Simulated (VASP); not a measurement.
Ru (space group Fm-3m): the measured cell of entry 1534914 of the Crystallography Open Database is

Ru has the cubic space group Fm-3m (No. 225), the fcc (Cu type) structure, Pearson symbol cF4. Conventional cell: a = b = c = 3.8300 Å, α = β = γ = 90.00°. Ru on 4a sees 12 Ru at 2.708 Å (cuboctahedral). (Neighbours: up to the widest gap in distance over summed covalent radii, below 1.35, at either atom.)
(The calculation used a cell of 1 atom; values per cell refer to that cell.)

Level of theory: PBEsol GGA, VASP's PBE PAW potentials (set 64) (plane waves; VASP). Run with 400 eV cut-off, 19×19×19 Γ-centred mesh, tetrahedra with Blöchl corrections, potentials Ru_pv.

The calculation is for a static lattice at zero pressure; the measurement, whose temperature isn't given here, holds thermal and zero-point expansion. The entry's conditions were not checked, so it may have been measured under pressure.

Task: How far does the relaxed conventional cell lie from the measured one?

Result: 
```tsv
	measured	computed	difference
a (Å)	3.830	3.765	-1.7 %
V (Å³/atom)	14.05	13.34	-5.0 %
```

The structure comes from a measured Ru entry (Fm-3m) of the Crystallography Open Database, whose conditions weren't checked. It was relaxed first, which changed the volume by -5 %. Symmetry was kept, so distortions that lower it aren't found.
